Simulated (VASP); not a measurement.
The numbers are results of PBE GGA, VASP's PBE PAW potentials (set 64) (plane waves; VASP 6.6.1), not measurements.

Input for VASP

### INCAR
```
SYSTEM=Sn
LREAL=.FALSE.
LORBIT=11   # lm-projected
ALGO=Normal
ICHARG=11   # fixed density
LASPH=.TRUE.
LCHARG=.FALSE.
LMAXMIX=4
GGA=PE   # PBE
ISMEAR=0
ENCUT=400   # plane-wave cut-off (eV)
SIGMA=0.05
PREC=Accurate
NELM=100
LWAVE=.FALSE.
EDIFF=1E-7   # SCF stop (eV)
```

### KPOINTS
```
k-points along high-symmetry lines
11
Line-mode
Reciprocal
  0.000000   0.000000   0.000000 ! GAMMA
 -0.000000   0.000000   0.500000 ! X

 -0.000000   0.000000   0.500000 ! X
 -0.500000   0.500000   0.500000 ! M

 -0.500000   0.500000   0.500000 ! M
  0.000000   0.000000   0.000000 ! GAMMA

  0.000000   0.000000   0.000000 ! GAMMA
  0.324380   0.324380  -0.324380 ! Z

 -0.324380   0.675620   0.324380 ! Z_0
 -0.500000   0.500000   0.500000 ! M

 -0.000000   0.000000   0.500000 ! X
  0.250000   0.250000   0.250000 ! P

  0.250000   0.250000   0.250000 ! P
  0.000000   0.500000  -0.000000 ! N

  0.000000   0.500000  -0.000000 ! N
  0.000000   0.000000   0.000000 ! GAMMA
```

File POSCAR:
```
Sn
1
   -2.9631240771     2.9631240771     1.6138802969
    2.9631240771    -2.9631240771     1.6138802969
    2.9631240771     2.9631240771    -1.6138802969
Sn
2
Direct
  0.2500000000   0.7500000000   0.5000000000
  1.0000000000   0.0000000000   1.0000000000
```

POTCAR, in this order: Sn_d (PBE.64 set). Program: vasp_std. Read from the step before: CHGCAR.

The run wrote:

File OSZICAR:
```
       N       E                     dE             d eps       ncg     rms          rms(c)
DAV:   1     0.187477988014E+03    0.18748E+03   -0.13203E+04  3176   0.207E+03
DAV:   2     0.726299853782E+01   -0.18021E+03   -0.17822E+03  3180   0.410E+02
DAV:   3    -0.904114100602E+01   -0.16304E+02   -0.16086E+02  3698   0.132E+02
DAV:   4    -0.950534962707E+01   -0.46421E+00   -0.45039E+00  3570   0.241E+01
DAV:   5    -0.952456091570E+01   -0.19211E-01   -0.19210E-01  4372   0.425E+00
DAV:   6    -0.952500943263E+01   -0.44852E-03   -0.44852E-03  3736   0.545E-01
DAV:   7    -0.952503537500E+01   -0.25942E-04   -0.25942E-04  4454   0.111E-01
DAV:   8    -0.952503618401E+01   -0.80901E-06   -0.80937E-06  3780   0.148E-02
DAV:   9    -0.952503621009E+01   -0.26077E-07   -0.26182E-07  2506   0.261E-03
   1 F= -.95250362E+01 E0= -.95245924E+01  d E =-.887686E-03
```

File OUTCAR:
```
 val. band max:        7.5750863433   @ k =   0.1622   0.1622  -0.1622

 cond. band min:       7.5979680055   @ k =   0.0000   0.0000   0.4500



 k-point     1 :       0.0000    0.0000    0.0000
  band No.  band energies     occupation
      1     -14.1474      2.00000
      2     -14.0780      2.00000
      3     -14.0341      2.00000
      4     -14.0282      2.00000
      5     -13.8980      2.00000
      6     -13.8980      2.00000
      7     -13.8884      2.00000
      8     -13.8884      2.00000
      9     -13.8089      2.00000
     10     -13.7107      2.00000
     11      -3.3663      2.00000
     12       3.6885      2.00000
     13       5.5868      2.00000
     14       5.5868      2.00000
     15      10.4912      0.00000
     16      13.4589      0.00000
     17      13.4589      0.00000
     18      14.0074      0.00000

 k-point     2 :       0.0000    0.0000    0.0500
  band No.  band energies     occupation
      1     -14.1455      2.00000
      2     -14.0783      2.00000
      3     -14.0326      2.00000
      4     -14.0294      2.00000
      5     -13.8989      2.00000
      6     -13.8970      2.00000
      7     -13.8879      2.00000
      8     -13.8877      2.00000
      9     -13.8100      2.00000
     10     -13.7126      2.00000
     11      -3.3446      2.00000
     12       3.4994      2.00000
     13       5.6125      2.00000
     14       5.7349      2.00000
     15      10.5925      0.00000
     16      13.2005      0.00000
     17      13.3269      0.00000
     18      14.0853      0.00000

 k-point     3 :       0.0000    0.0000    0.1000
  band No.  band energies     occupation
      1     -14.1401      2.00000
      2     -14.0792      2.00000
      3     -14.0330      2.00000
      4     -14.0281      2.00000
      5     -13.9015      2.00000
      6     -13.8940      2.00000
      7     -13.8865      2.00000
      8     -13.8857      2.00000
      9     -13.8132      2.00000
     10     -13.7182      2.00000
...
```

The density is held fixed in this step, so its total energy and stress have no physical meaning. Unless said otherwise, spin-orbit coupling is left out, though it shifts the bands of the heavy elements here.

The compound is Sn in the beta structure. It was relaxed first. It is a metal: bands cross the Fermi level, so the "val. band max" and "cond. band min" in OUTCAR are only the sampled states nearest to that level on either side, not the edges of a gap.
